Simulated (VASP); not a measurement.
These are LDA (Ceperley-Alder, Perdew-Zunger), VASP's LDA PAW potentials (set 64) (plane waves; VASP) values and carry that method's errors.

VASP input:

File KPOINTS:
```
Regular mesh
0
Gamma
  15 15 15
```

INCAR:
```
SYSTEM = Mo
PREC = Accurate; ENCUT = 400; LREAL = .False.
LASPH = .True.
EDIFF = 1E-6; NELM = 100; ALGO = Normal
LMAXMIX = 4
ISMEAR = 1; SIGMA = 0.1
IBRION = 2; NSW = 60; ISIF = 3
EDIFFG = -0.01
LWAVE = .False.; LCHARG = .False.
```

File POSCAR:
```
Mo
1
   -1.5575272180     1.5575272180     1.5575272180
    1.5575272180    -1.5575272180     1.5575272180
    1.5575272180     1.5575272180    -1.5575272180
Mo
1
Direct
  0.0000000000   1.0000000000   1.0000000000
```

POTCAR, in this order: Mo_sv (LDA.64 set). Program: vasp_std.

The resulting files:

File OSZICAR:
```
       N       E                     dE             d eps       ncg     rms          rms(c)
DAV:   1     0.728367507802E+02    0.72837E+02   -0.71314E+03  2707   0.109E+03
DAV:   2    -0.118570968701E+02   -0.84694E+02   -0.81937E+02  2808   0.310E+02
DAV:   3    -0.128391889777E+02   -0.98209E+00   -0.97788E+00  3057   0.343E+01
DAV:   4    -0.128415468258E+02   -0.23578E-02   -0.23577E-02  2871   0.199E+00
DAV:   5    -0.128415595149E+02   -0.12689E-04   -0.12688E-04  3075   0.139E-01    0.168E+01
DAV:   6    -0.122283607757E+02    0.61320E+00   -0.10367E+00  2832   0.127E+01    0.446E+00
DAV:   7    -0.121321164522E+02    0.96244E-01   -0.21035E-01  3059   0.523E+00    0.950E-01
DAV:   8    -0.121249801613E+02    0.71363E-02   -0.52514E-03  2757   0.101E+00    0.221E-01
DAV:   9    -0.121249461956E+02    0.33966E-04   -0.14259E-04  3239   0.161E-01    0.813E-02
DAV:  10    -0.121249568040E+02   -0.10608E-04   -0.97543E-06  2865   0.404E-02    0.267E-03
DAV:  11    -0.121249568502E+02   -0.46177E-07   -0.43986E-08  1620   0.262E-03
   1 F= -.12124957E+02 E0= -.12124705E+02  d E =-.121250E+02
       N       E                     dE             d eps       ncg     rms          rms(c)
DAV:   1    -0.121261473444E+02   -0.11905E-02   -0.31047E-02  2763   0.258E+00    0.436E-01
DAV:   2    -0.121249664767E+02    0.11809E-02   -0.25638E-03  2754   0.675E-01    0.630E-02
DAV:   3    -0.121248946632E+02    0.71813E-04   -0.33253E-04  2843   0.238E-01    0.667E-02
DAV:   4    -0.121249068883E+02   -0.12225E-04   -0.71765E-06  2772   0.295E-02    0.241E-03
DAV:   5    -0.121249068579E+02    0.30325E-07   -0.52607E-07  1611   0.974E-03
   2 F= -.12124907E+02 E0= -.12124656E+02  d E =0.499922E-04
       N       E                     dE             d eps       ncg     rms          rms(c)
DAV:   1    -0.121256660476E+02   -0.75916E-03   -0.17625E-02  2760   0.194E+00    0.324E-01
DAV:   2    -0.121249951735E+02    0.67087E-03   -0.14680E-03  2748   0.510E-01    0.474E-02
DAV:   3    -0.121249554196E+02    0.39754E-04   -0.18631E-04  2863   0.178E-01    0.489E-02
DAV:   4    -0.121249622741E+02   -0.68545E-05   -0.41962E-06  2734   0.224E-02    0.174E-03
DAV:   5    -0.121249622456E+02    0.28581E-07   -0.25740E-07  1464   0.678E-03
   3 F= -.12124962E+02 E0= -.12124710E+02  d E =-.539541E-05
```

**OUTCAR**
```
------------------------ aborting loop because EDIFF is reached ----------------------------------------
  FORCE on cell =-STRESS in cart. coord.  units (eV):
  Direction    XX          YY          ZZ          XY          YZ          ZX
  --------------------------------------------------------------------------------------
  Total        0.0011452      0.0011452      0.0011452      0.0000000      0.0000000      0.0000000
  in kB        0.1214835      0.1214835      0.1214835      0.0000000      0.0000000      0.0000000
  external PRESSURE =       0.1214835 kB  Pullay stress =       0.0000000 kB
  volume of cell :       15.10
      direct lattice vectors                 reciprocal lattice vectors
    -1.557192106  1.557192106  1.557192106     0.000000000  0.321090762  0.321090762
     1.557192106 -1.557192106  1.557192106     0.321090762  0.000000000  0.321090762
     1.557192106  1.557192106 -1.557192106     0.321090762  0.321090762  0.000000000
 POSITION                                       TOTAL-FORCE (eV/Angst)
 -----------------------------------------------------------------------------------
      0.00000      0.00000     -0.00000        -0.000000     -0.000000     -0.000000
 -----------------------------------------------------------------------------------
    total drift:                                0.000000      0.000000      0.000000
  FREE ENERGIE OF THE ION-ELECTRON SYSTEM (eV)
  ---------------------------------------------------
  free  energy   TOTEN  =       -12.1249622456 eV

  energy  without entropy=      -12.1242067689  energy(sigma->0) =      -12.12471042

 reached required accuracy - stopping structural energy minimisation
```
(Selected blocks of OUTCAR.)

**CONTCAR**
```
Mo
   1.00000000000000
    -1.5571921062005414    1.5571921062005414    1.5571921062005414
     1.5571921062005414   -1.5571921062005414    1.5571921062005414
     1.5571921062005414    1.5571921062005414   -1.5571921062005414
  Mo
     1
Direct
     0.0000000000000000    0.0000000000000000    0.0000000000000000
```

The compound is Mo in the bcc structure. This run relaxes it. Symmetry was kept, so distortions that lower it aren't found. The start is the result of an earlier pass.
